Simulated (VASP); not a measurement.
A convergence study with VASP on Li₂Se (antifluorite): a few settings are varied, all else stays as given below, so the limit is that of these other settings. The cell's lengths are 1 % over those of the tabulated start and one atom is moved, so it is off equilibrium.

```xyz
3
Lattice="0.0000 3.0300 3.0300 3.0300 0.0000 3.0300 3.0300 3.0300 0.0000" Properties=species:S:1:pos:R:3 pbc="T T T"
Li     1.5150     1.5150     1.5150
Li     4.5450     4.5450     4.5450
Se     0.0606     0.0000     0.0000
```

These are PBE GGA, VASP's PBE PAW potentials (set 64) (plane waves; VASP) values and carry that method's errors. The last row used: ADDGRID = .TRUE., 600 eV cut-off, 7×7×7 Γ-centred mesh, Gaussian smearing of 0.050 eV, potentials Li_sv Se.

Gaps are read on the run's mesh, which can miss a band edge.

| setting | E (eV/atom) | pressure (GPa) | largest force (eV/Å) | gap on the mesh (eV) | plane waves |
|---|---|---|---|---|---|
| ADDGRID = unset, ENCUT = 300, PREC = Low | [?] | [?] | [?] | [?] | 668 |
| ADDGRID = unset, ENCUT = 300, PREC = Normal | -4.0661 | -4.85 | 0.227 | 3.029 | 668 |
| ADDGRID = .TRUE., ENCUT = 300, PREC = Normal | [?] | [?] | [?] | 3.029 | 668 |
| ADDGRID = .TRUE., ENCUT = 300, PREC = Accurate | -4.0638 | -4.89 | 0.229 | 3.027 | 668 |
| ADDGRID = unset, ENCUT = 400, PREC = Low | -3.7278 | -2.55 | 0.180 | 3.104 | 1019 |
| ADDGRID = unset, ENCUT = 400, PREC = Normal | -3.7275 | -2.56 | 0.182 | 3.102 | 1019 |
| ADDGRID = .TRUE., ENCUT = 400, PREC = Normal | -3.7274 | -2.56 | 0.182 | 3.102 | 1019 |
| ADDGRID = .TRUE., ENCUT = 400, PREC = Accurate | -3.7274 | -2.56 | 0.182 | 3.102 | 1019 |
| ADDGRID = unset, ENCUT = 500, PREC = Low | -3.7086 | -0.87 | 0.175 | 3.119 | 1425 |
| ADDGRID = unset, ENCUT = 500, PREC = Normal | -3.7083 | -0.88 | 0.177 | 3.117 | 1425 |
| ADDGRID = .TRUE., ENCUT = 500, PREC = Normal | -3.7082 | -0.88 | 0.177 | 3.117 | 1425 |
| ADDGRID = .TRUE., ENCUT = 500, PREC = Accurate | -3.7083 | -0.87 | 0.177 | 3.117 | 1425 |
| ADDGRID = unset, ENCUT = 600, PREC = Low | -3.7082 | -0.85 | 0.174 | 3.120 | 1875 |
| ADDGRID = unset, ENCUT = 600, PREC = Normal | -3.7079 | -0.86 | 0.176 | 3.117 | 1875 |
| ADDGRID = .TRUE., ENCUT = 600, PREC = Normal | -3.7078 | -0.86 | 0.176 | 3.117 | 1875 |
| ADDGRID = .TRUE., ENCUT = 600, PREC = Accurate | -3.7078 | -0.87 | 0.176 | 3.117 | 1875 |

Task: Some entries are withheld; supply them.

Result: 
- ADDGRID = unset, ENCUT = 300, PREC = Low, E (eV/atom): -4.0666
- ADDGRID = unset, ENCUT = 300, PREC = Low, pressure (GPa): -4.83
- ADDGRID = unset, ENCUT = 300, PREC = Low, largest force (eV/Å): 0.226
- ADDGRID = unset, ENCUT = 300, PREC = Low, gap on the mesh (eV): 3.031
- ADDGRID = .TRUE., ENCUT = 300, PREC = Normal, E (eV/atom): -4.0657
- ADDGRID = .TRUE., ENCUT = 300, PREC = Normal, pressure (GPa): -4.87
- ADDGRID = .TRUE., ENCUT = 300, PREC = Normal, largest force (eV/Å): 0.228

Left out are rungs that failed or repeat a setting and relaxations that didn't move; long series are thinned to 24 rows.

The compound is Li2Se in the antifluorite structure. The cell was not relaxed at this level, it is distorted from the ideal structure.
